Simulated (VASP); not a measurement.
Calculation: PBEsol GGA, VASP's PBE PAW potentials (set 64) (plane waves; VASP).

Input for VASP

**KPOINTS**
```
Automatic mesh
0
Gamma
5 5 6
0 0 0
```

### INCAR
```
SYSTEM=WO3
PREC=Accurate; ENCUT=520; LREAL=.False.
LASPH=.True.
EDIFF=1E-7; NELM=100; ALGO=Normal
LMAXMIX=6
ISMEAR=-5
GGA=PS
ISIF=2
LWAVE=.False.; LCHARG=.True.; LORBIT=11
NEDOS=601
LEFG=.True.
```

POSCAR:
```
WO3
5.3357220
  1.0000000732   0.0000000000   0.0000000000
  0.0000000000   1.0000000732   0.0000000000
  0.0000000000   0.0000000000   0.7343260756
W O
2 6
Cartesian
  0.5000000366   0.0000000000   0.6902753902
  0.0000000000   0.5000000366   0.0440506854
  0.5000000366   0.0000000000   0.3582645129
  0.0000000000   0.5000000366   0.3760615627
  0.2500000183   0.2500000183   0.0000000000
  0.2500000183   0.7500000549   0.7343260756
  0.7500000549   0.7500000549   0.0000000000
  0.7500000549   0.2500000183   0.0000000000
```

POTCAR, in this order: W_sv O (PBE.64 set). Program: vasp_std.

The resulting files:

### OSZICAR
```
       N       E                     dE             d eps       ncg     rms          rms(c)
DAV:   1     0.700578251310E+03    0.70058E+03   -0.37742E+04  1952   0.174E+03
DAV:   2    -0.391220654723E+02   -0.73970E+03   -0.71435E+03  2184   0.497E+02
DAV:   3    -0.918846901544E+02   -0.52763E+02   -0.52279E+02  2126   0.137E+02
DAV:   4    -0.929340725200E+02   -0.10494E+01   -0.10467E+01  2108   0.210E+01
DAV:   5    -0.929557941677E+02   -0.21722E-01   -0.21718E-01  2010   0.296E+00    0.730E+01
DAV:   6    -0.771357757315E+02    0.15820E+02   -0.84188E+01  2100   0.610E+01    0.200E+01
DAV:   7    -0.764676745174E+02    0.66810E+00   -0.94320E+00  1972   0.194E+01    0.173E+01
DAV:   8    -0.761327380126E+02    0.33494E+00   -0.15753E+00  2120   0.999E+00    0.245E+00
DAV:   9    -0.760977821009E+02    0.34956E-01   -0.12679E-01  2132   0.278E+00    0.493E-01
DAV:  10    -0.760970770753E+02    0.70503E-03   -0.93447E-03  2254   0.701E-01    0.210E-01
DAV:  11    -0.760976379024E+02   -0.56083E-03   -0.15482E-03  2230   0.236E-01    0.448E-02
DAV:  12    -0.760977868184E+02   -0.14892E-03   -0.24626E-04  2100   0.852E-02    0.429E-02
DAV:  13    -0.760978082736E+02   -0.21455E-04   -0.65290E-05  2016   0.545E-02    0.782E-03
DAV:  14    -0.760978193936E+02   -0.11120E-04   -0.16961E-05  2052   0.224E-02    0.580E-03
DAV:  15    -0.760978204173E+02   -0.10236E-05   -0.16041E-06  2094   0.810E-03    0.226E-03
DAV:  16    -0.760978204877E+02   -0.70457E-07   -0.47390E-07  1862   0.414E-03
   1 F= -.76097820E+02 E0= -.76097820E+02  d E =0.000000E+00
```

**OUTCAR**
```
------------------------ aborting loop because EDIFF is reached ----------------------------------------
  FORCE on cell =-STRESS in cart. coord.  units (eV):
  Direction    XX          YY          ZZ          XY          YZ          ZX
  --------------------------------------------------------------------------------------
  Total        0.0044574      0.0044574     -0.1206710      0.0000000      0.0000000     -0.0000000
  in kB        0.0640211      0.0640211     -1.7331843      0.0000000      0.0000000     -0.0000000
  external PRESSURE =      -0.5350474 kB  Pullay stress =       0.0000000 kB
  volume of cell :      111.55
      direct lattice vectors                 reciprocal lattice vectors
     5.335722391  0.000000000  0.000000000     0.187416047  0.000000000  0.000000000
     0.000000000  5.335722391  0.000000000     0.000000000  0.187416047  0.000000000
     0.000000000  0.000000000  3.918159797     0.000000000  0.000000000  0.255221852
  FREE ENERGIE OF THE ION-ELECTRON SYSTEM (eV)
  ---------------------------------------------------
  free  energy   TOTEN  =       -76.0978204877 eV

  energy  without entropy=      -76.0978204877  energy(sigma->0) =      -76.09782049

 total charge

# of ion       s       p       d       tot
------------------------------------------
    1        2.404   6.558   3.071  12.033
    2        2.404   6.558   3.071  12.033
    3        1.573   3.468   0.000   5.041
    4        1.573   3.468   0.000   5.041
    5        1.565   3.505   0.000   5.070
    6        1.565   3.505   0.000   5.070
    7        1.565   3.505   0.000   5.070
    8        1.565   3.505   0.000   5.070
--------------------------------------------------
tot         14.214  34.072   6.142  54.428

 Electric field gradients after diagonalization (V/A^2)
 (convention: |V_zz| > |V_xx| > |V_yy|)
----------------------------------------------------------------------
 ion       V_xx      V_yy      V_zz     asymmetry (V_yy - V_xx)/ V_zz
----------------------------------------------------------------------
   1     -76.721   -76.721   153.441       0.000
   2     -76.721   -76.721   153.441       0.000
   3      -8.324    -8.324    16.648       0.000
   4      -8.324    -8.324    16.648       0.000
   5     -27.933   -13.669    41.601       0.343
   6     -27.933   -13.669    41.601       0.343
   7     -27.933   -13.669    41.601       0.343
   8     -27.933   -13.669    41.601       0.343
```
(Selected blocks of OUTCAR.)

File OUTCAR:
```
 val. band max:        1.5343884171   @ k =   0.0000   0.0000   0.5000

 cond. band min:       2.0671261827   @ k =   0.0000   0.0000   0.0000


 Fermi energy:         1.5406676410

 k-point     1 :       0.0000    0.0000    0.0000
  band No.  band energies     occupation
      1     -73.2509      2.00000
      2     -73.2496      2.00000
      3     -37.5350      2.00000
      4     -37.5307      2.00000
      5     -37.5234      2.00000
      6     -37.5234      2.00000
      7     -37.4498      2.00000
      8     -37.4498      2.00000
      9     -16.8957      2.00000
     10     -16.1632      2.00000
     11     -16.0696      2.00000
     12     -15.9545      2.00000
     13     -14.8676      2.00000
     14     -14.8676      2.00000
     15      -5.6414      2.00000
     16      -5.3603      2.00000
     17      -4.1008      2.00000
     18      -2.4714      2.00000
     19      -2.4714      2.00000
     20      -1.7640      2.00000
     21      -1.4336      2.00000
     22      -1.4336      2.00000
     23      -1.0603      2.00000
     24      -1.0603      2.00000
     25      -0.9936      2.00000
     26      -0.0189      2.00000
     27      -0.0189      2.00000
     28       0.1302      2.00000
     29       0.2995      2.00000
     30       0.3719      2.00000
     31       0.3719      2.00000
     32       1.5260      2.00000
     33       2.0671      0.00000
     34       2.8117      0.00000
     35       2.8117      0.00000
     36       6.2576      0.00000
     37       6.2576      0.00000
     38       6.4517      0.00000

 k-point     2 :       0.2000    0.0000    0.0000
  band No.  band energies     occupation
      1     -73.2508      2.00000
      2     -73.2498      2.00000
      3     -37.5355      2.00000
      4     -37.5314      2.00000
      5     -37.5164      2.00000
      6     -37.5156      2.00000
      7     -37.4569      2.00000
      8     -37.4568      2.00000
      9     -16.7799      2.00000
     10     -16.1856      2.00000
...
```

Unless said otherwise, spin-orbit coupling is left out, though it shifts the bands of the heavy elements here.

The structure comes from a computed database's WO3 entry (P4/nmm); how it stands against other phases isn't given here. It was relaxed first.
